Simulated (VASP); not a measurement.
Output of a VASP run:

OSZICAR:
```
...
RMM:   3    -0.313808836097E+03   -0.90576E-05   -0.91505E-05   358   0.191E-02    0.113E-02
RMM:   4    -0.313808836788E+03   -0.69038E-06   -0.12146E-05   219   0.784E-03
  32 F= -.31380884E+03 E0= -.31380882E+03  d E =-.667766E-02
       N       E                     dE             d eps       ncg     rms          rms(c)
DAV:   1    -0.313811239307E+03   -0.24032E-02   -0.12582E-01   360   0.597E-01    0.211E-01
RMM:   2    -0.313811532000E+03   -0.29269E-03   -0.76523E-03   360   0.179E-01    0.486E-02
RMM:   3    -0.313811674183E+03   -0.14218E-03   -0.15408E-03   377   0.797E-02    0.488E-02
RMM:   4    -0.313811687210E+03   -0.13027E-04   -0.24365E-04   385   0.334E-02    0.448E-02
RMM:   5    -0.313811676347E+03    0.10863E-04   -0.15394E-04   360   0.208E-02    0.105E-02
RMM:   6    -0.313811679563E+03   -0.32157E-05   -0.29965E-05   247   0.105E-02
  33 F= -.31381168E+03 E0= -.31381167E+03  d E =-.284278E-02
       N       E                     dE             d eps       ncg     rms          rms(c)
DAV:   1    -0.313811956321E+03   -0.27997E-03   -0.87601E-02   368   0.500E-01    0.180E-01
RMM:   2    -0.313812186051E+03   -0.22973E-03   -0.55618E-03   360   0.152E-01    0.414E-02
RMM:   3    -0.313812299095E+03   -0.11304E-03   -0.11765E-03   379   0.686E-02    0.412E-02
RMM:   4    -0.313812308975E+03   -0.98802E-05   -0.17689E-04   383   0.284E-02    0.373E-02
RMM:   5    -0.313812302114E+03    0.68614E-05   -0.11428E-04   358   0.178E-02    0.922E-03
RMM:   6    -0.313812304668E+03   -0.25548E-05   -0.22037E-05   233   0.911E-03
  34 F= -.31381230E+03 E0= -.31381229E+03  d E =-.346788E-02
       N       E                     dE             d eps       ncg     rms          rms(c)
DAV:   1    -0.313813283510E+03   -0.98140E-03   -0.85874E-02   360   0.503E-01    0.174E-01
RMM:   2    -0.313813558731E+03   -0.27522E-03   -0.53383E-03   360   0.151E-01    0.423E-02
RMM:   3    -0.313813664134E+03   -0.10540E-03   -0.11169E-03   380   0.679E-02    0.409E-02
RMM:   4    -0.313813671213E+03   -0.70788E-05   -0.16015E-04   379   0.277E-02    0.353E-02
RMM:   5    -0.313813666233E+03    0.49795E-05   -0.10963E-04   359   0.176E-02    0.966E-03
RMM:   6    -0.313813666034E+03    0.19954E-06   -0.15078E-05   218   0.834E-03
  35 F= -.31381367E+03 E0= -.31381366E+03  d E =-.136137E-02
       N       E                     dE             d eps       ncg     rms          rms(c)
DAV:   1    -0.313813630088E+03    0.36145E-04   -0.22051E-02   384   0.256E-01    0.911E-02
RMM:   2    -0.313813704606E+03   -0.74518E-04   -0.14307E-03   360   0.775E-02    0.223E-02
RMM:   3    -0.313813735127E+03   -0.30520E-04   -0.31360E-04   382   0.354E-02    0.211E-02
RMM:   4    -0.313813737012E+03   -0.18848E-05   -0.41850E-05   274   0.144E-02
  36 F= -.31381374E+03 E0= -.31381373E+03  d E =-.143234E-02
       N       E                     dE             d eps       ncg     rms          rms(c)
DAV:   1    -0.313814422666E+03   -0.68754E-03   -0.75982E-02   360   0.471E-01    0.158E-01
RMM:   2    -0.313814624595E+03   -0.20193E-03   -0.42834E-03   360   0.136E-01    0.413E-02
RMM:   3    -0.313814709540E+03   -0.84944E-04   -0.93334E-04   382   0.614E-02    0.384E-02
RMM:   4    -0.313814714762E+03   -0.52222E-05   -0.13128E-04   366   0.249E-02    0.316E-02
RMM:   5    -0.313814711600E+03    0.31619E-05   -0.80247E-05   353   0.156E-02
  37 F= -.31381471E+03 E0= -.31381471E+03  d E =-.974588E-03
```

### OUTCAR
```
------------------------ aborting loop because EDIFF is reached ----------------------------------------
  FORCE on cell =-STRESS in cart. coord.  units (eV):
  Direction    XX          YY          ZZ          XY          YZ          ZX
  --------------------------------------------------------------------------------------
  Total       14.9292949     17.3720026      0.0831623      5.8100499      0.1188916     -0.3025179
  in kB       15.6883356     18.2552364      0.0873905      6.1054466      0.1249363     -0.3178986
  external PRESSURE =      11.3436541 kB  Pullay stress =       0.0000000 kB
  volume of cell :     1524.66
      direct lattice vectors                 reciprocal lattice vectors
    11.703016167  0.000000000  0.000000000     0.085448058  0.049333461  0.000000000
    -5.851508083 10.135108943  0.000000000     0.000000000  0.098666922  0.000000000
     0.000000000  0.000000000 12.854251190     0.000000000  0.000000000  0.077795275
  FREE ENERGIE OF THE ION-ELECTRON SYSTEM (eV)
  ---------------------------------------------------
  free  energy   TOTEN  =      -313.8147116000 eV

  energy  without entropy=     -313.8147026199  energy(sigma->0) =     -313.81470711

 reached required accuracy - stopping structural energy minimisation
```
(Selected blocks of OUTCAR.)

**POSCAR**
```
Ga37P35
1
   11.7030161666     0.0000000000     0.0000000000
   -5.8515080833    10.1351089425     0.0000000000
    0.0000000000     0.0000000000    12.8542511904
Ga P
37 35
Direct
  0.2222220000   0.1111110000   0.2500250000
  0.1111110000   0.2222220000   0.0000250000
  0.2222220000   0.1111110000   0.7500250000
  0.1111110000   0.2222220000   0.5000250000
  0.2222220000   0.4444440000   0.2500250000
  0.1111110000   0.5555560000   0.0000250000
  0.2222220000   0.4444440000   0.7500250000
  0.1111110000   0.5555560000   0.5000250000
  0.2222220000   0.7777780000   0.2500250000
  0.1111110000   0.8888890000   0.0000250000
  0.2222220000   0.7777780000   0.7500250000
  0.1111110000   0.8888890000   0.5000250000
  0.5555560000   0.1111110000   0.2500250000
  0.4444440000   0.2222220000   0.0000250000
  0.5555560000   0.1111110000   0.7500250000
  0.4394440000   0.2184580000   0.4975220000
  0.5550410000   0.4408380000   0.2497980000
  0.4444440000   0.5555560000   0.0000250000
  0.5572830000   0.4470370000   0.4373760000
  0.5555560000   0.4444440000   0.7500250000
  0.4453610000   0.5545230000   0.4969260000
  0.5555560000   0.7777780000   0.2500250000
  0.4444440000   0.8888890000   0.0000250000
  0.5555560000   0.7777780000   0.7500250000
  0.4444440000   0.8888890000   0.5000250000
  0.8888890000   0.1111110000   0.2500250000
  0.7777780000   0.2222220000   0.0000250000
  0.8888890000   0.1111110000   0.7500250000
  0.7777780000   0.2222220000   0.5000250000
  0.8888890000   0.4444440000   0.2500250000
  0.7777780000   0.5555560000   0.0000250000
  0.8888890000   0.4444440000   0.7500250000
  0.7779280000   0.5573550000   0.5025950000
  0.8888890000   0.7777780000   0.2500250000
  0.7777780000   0.8888890000   0.0000250000
  0.8888890000   0.7777780000   0.7500250000
  0.7777780000   0.8888890000   0.5000250000
  0.2222220000   0.1111110000   0.4369750000
  0.1111110000   0.2222220000   0.1869750000
  0.2222220000   0.1111110000   0.9369750000
  0.1111110000   0.2222220000   0.6869750000
  0.2222220000   0.4444440000   0.4369750000
  0.1111110000   0.5555560000   0.1869750000
  0.2222220000   0.4444440000   0.9369750000
  0.1111110000   0.5555560000   0.6869750000
  0.2222220000   0.7777780000   0.4369750000
  0.1111110000   0.8888890000   0.1869750000
  0.2222220000   0.7777780000   0.9369750000
  0.1111110000   0.8888890000   0.6869750000
  0.5555560000   0.1111110000   0.4369750000
  0.4444440000   0.2222220000   0.1869750000
  0.5555560000   0.1111110000   0.9369750000
  0.4444440000   0.2222220000   0.6869750000
  0.4444440000   0.5555560000   0.1869750000
  0.5555560000   0.4444440000   0.9369750000
  0.4444440000   0.5555560000   0.6869750000
  0.5555560000   0.7777780000   0.4369750000
  0.4444440000   0.8888890000   0.1869750000
  0.5555560000   0.7777780000   0.9369750000
  0.4444440000   0.8888890000   0.6869750000
  0.8888890000   0.1111110000   0.4369750000
  0.7777780000   0.2222220000   0.1869750000
  0.8888890000   0.1111110000   0.9369750000
  0.7777780000   0.2222220000   0.6869750000
  0.8888890000   0.4444440000   0.4369750000
  0.7777780000   0.5555560000   0.1869750000
  0.8888890000   0.4444440000   0.9369750000
  0.7777780000   0.5555560000   0.6869750000
  0.8888890000   0.7777780000   0.4369750000
  0.7777780000   0.8888890000   0.1869750000
  0.8888890000   0.7777780000   0.9369750000
  0.7777780000   0.8888890000   0.6869750000
```

Question: Write an INCAR and KPOINTS that could have produced this output.

Answer: One answer among several that fit: the input of the run itself, PBE GGA, plane waves, VASP's PBE PAW potentials (set 64).

INCAR:
```
ALGO  =  Fast
EDIFF  =  1E-5
EDIFFG  =  -0.03
ENCUT  =  400
GGA  =  PE
IBRION  =  2
ISIF  =  2
ISMEAR  =  0
ISYM  =  0
LASPH  =  .TRUE.
LCHARG  =  .FALSE.
LMAXMIX  =  4
LREAL  =  Auto
LWAVE  =  .FALSE.
NELM  =  100
NELMIN  =  4
NSW  =  60
PREC  =  Normal
SIGMA  =  0.05
SYSTEM  =  Ga37P35
```

KPOINTS:
```
kpoints
0
gamma
  1 1 1
0 0 0
```

POTCAR, in this order: Ga P (PBE.64 set). Program: vasp_gam.

The supercell is sampled at Γ alone, which is coarse: total energies, pressure and levels can be off, energies of defects by several tenths of an eV.

The cell is a supercell with a defect, built from a database entry that may be metastable or hypothetical: Ga_P. The run is not spin-polarised, so no state with unpaired spins was tried.
